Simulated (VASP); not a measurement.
Write the native input for VASP 6.6.1 that does the following.

* Task: vibrations by finite differences
* Functional: PBEsol
* Potentials or basis: VASP PAW PBE potentials, release 64 (Mo_sv, N)
* Cutoff: 520 eV
* k mesh: 12 × 12 × 12
* Occupations: gaussian, width 0.02 eV
* Spin: no spin polarisation
* Ions in elastic constants: relaxed
* Further INCAR settings: ALGO = Normal; EDIFF = 1e-08; IBRION = 6; POTIM = 0.015; NSW = 1; ISIF = 3

The structure of MoN2 lies in POSCAR:

```
MoN2                                    
1.0
    1.5355864721      0.8865712595      3.8214234915
   -1.5355864721      0.8865712595      3.8214234915
    0.0000000000     -1.7731425267      3.8214234910
  Mo              N             
     1     2
Direct
     0.0076887874169463    0.0076887874169463    0.0076887874168041
     0.2374735041848210    0.2374735041848210    0.2374735041848423
     0.4148377083982364    0.4148377083982364    0.4148377083983572
```

The cell was built by a generator and isn't the measured one.

One way to write it, as run:

INCAR

```
ALGO = Normal
EDIFF = 1E-8
ENCUT = 520
GGA = PS
IBRION = 6
ISIF = 3
ISMEAR = 0
KPAR = 4
LASPH = T
LCHARG = F
LREAL = F
LWAVE = F
NELM = 60
NFREE = 2
NSW = 1
POTIM = 0.015
PREC = Accurate
SIGMA = 0.02
```

KPOINTS

```
k-points
0
Gamma
  12 12 12
```

Potentials or basis: VASP PAW PBE potentials, release 64 (Mo_sv, N).

Command:

```sh
$ cat potpaw_PBE.64/Mo_sv/POTCAR potpaw_PBE.64/N/POTCAR > POTCAR
$ mpirun -np 4 vasp_std > vasp.out
```

It gave:

* Voigt bulk modulus: 180 GPa
* Highest phonon frequency at Γ: 632 cm⁻¹

Caveat: the elastic tensor has a negative eigenvalue, so either the cell is unstable as it stands or the mesh is too thin; the PAW data sets were made with another functional, which shifts forces and pressure a little.

Run time: 34 min on 4 MPI ranks on AMD EPYC 7R13 Processor (Zen 3), on a shared host, peak memory 0.78 GiB a rank.
